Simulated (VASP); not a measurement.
Here is the system:

```xyz
4
Lattice="1.2776 -2.2128 0.0000 1.2776 2.2128 0.0000 0.0000 0.0000 4.2254" Properties=species:S:1:pos:R:3 pbc="T T T"
B      1.2776    -0.7376     2.1137
B      1.2776     0.7376     0.0010
N      1.2776    -0.7376     3.6962
N      1.2776     0.7376     1.5835
```

Method: PBE GGA, VASP's PBE PAW potentials (set 64) (plane waves; VASP). Run with 600 eV cut-off, 18×18×8 Γ-centred mesh, Gaussian smearing of 0.050 eV, potentials B N.

Each row applies one change to this cell, which was relaxed at other settings and keeps the small stress of the first row; at a fixed cut-off the stress holds a Pulay part, so it need not integrate to ΔE exactly. Stress is in GPa, positive when the cell is compressed; gaps are those on the k-mesh, and 0.00 means metallic.

```csv
change,ΔE (meV/atom),σxx,σyy,σzz,"largest shear component, with its sign (GPa)",gap (eV)
none,0.0,-0.30,-0.30,-0.30,0.00,5.21
biaxial strain of +0.5 % in the xy plane with the ions relaxed,0.9,-5.45,-5.45,-0.88,0.00,5.25
biaxial strain of -0.5 % in the xy plane,1.1,5.12,5.12,0.29,0.00,5.17
biaxial strain of +1.0 % in the xy plane with the ions relaxed,3.7,-10.36,-10.36,-1.43,0.00,5.28
biaxial strain of -1.0 % in the xy plane with the ions relaxed,4.2,10.79,10.79,0.90,0.00,5.12
biaxial strain of +1.5 % in the xy plane with the ions relaxed,8.3,-15.03,-15.03,-1.97,0.00,5.31
biaxial strain of -1.5 % in the xy plane with the ions relaxed,9.4,16.73,16.73,1.53,0.00,5.07
biaxial strain of +2.0 % in the xy plane with the ions relaxed,14.7,-19.46,-19.46,-2.49,0.00,5.34
biaxial strain of -2.0 % in the xy plane with the ions relaxed,16.9,22.95,22.95,2.18,0.00,5.02
biaxial strain of +2.5 % in the xy plane with the ions relaxed,22.8,-23.68,-23.68,-2.99,0.00,5.36
biaxial strain of -2.5 % in the xy plane with the ions relaxed,26.6,29.45,29.45,2.85,0.00,4.96
biaxial strain of +3.0 % in the xy plane with the ions relaxed,32.5,-27.68,-27.68,-3.48,0.00,5.39
biaxial strain of -3.0 % in the xy plane with the ions relaxed,38.7,36.26,36.26,3.54,0.00,4.90
```

Failed runs are left out, and for metals the shear rows, which the mesh's noise covers.

The compound is BN in the wurtzite structure, a metastable high-pressure form.
